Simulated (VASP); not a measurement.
VASP runs on CdTe (space group P6_3mc) share one base input (PBE GGA, plane waves, VASP's PBE PAW potentials (set 64)) and change the settings named in each case.

INCAR:
```
SYSTEM=CdTe
PREC=Accurate; ENCUT=550; LREAL=.False.
LASPH=.True.
EDIFF=1E-7; NELM=100; ALGO=Normal
LMAXMIX=4
ISMEAR=0; SIGMA=0.05
GGA=PE
ISIF=2
LWAVE=.False.; LCHARG=.False.
```

**KPOINTS**
```
Automatic mesh
0
Gamma
4 4 3
0 0 0
```

**POSCAR**
```
CdTe
1
    4.6332700000     0.0000000000     0.0000000000
   -2.3166350000     4.0125300000     0.0000000000
    0.0000000000     0.0000000000     7.6024300000
Cd Te
2 2
Direct
  0.3333330000   0.6666670000   0.0003600000
  0.6666670000   0.3333330000   0.5003600000
  0.3333330000   0.6666670000   0.3746400000
  0.6666670000   0.3333330000   0.8746400000
```

POTCAR, in this order: Cd Te (PBE.64 set). Program: vasp_std.

```csv
change,electronic steps
base run,17
"LOPTICS = .TRUE., NBANDS = 19, NEDOS = 601",17
"LOPTICS = .TRUE., NBANDS = 20, NEDOS = 601",17
"LOPTICS = .TRUE., NBANDS = 22, NEDOS = 601",17
"LOPTICS = .TRUE., NBANDS = 26, NEDOS = 601",17
"LOPTICS = .TRUE., NBANDS = 34, NEDOS = 601",16
"LOPTICS = .TRUE., NBANDS = 50, NEDOS = 601",16
"LOPTICS = .TRUE., NBANDS = 82, NEDOS = 601",15
"LOPTICS = .TRUE., NBANDS = 146, NEDOS = 601",15
```

The structure comes from a computed database's CdTe entry (P6_3mc); how it stands against other phases isn't given here. The cell was not relaxed at this level.
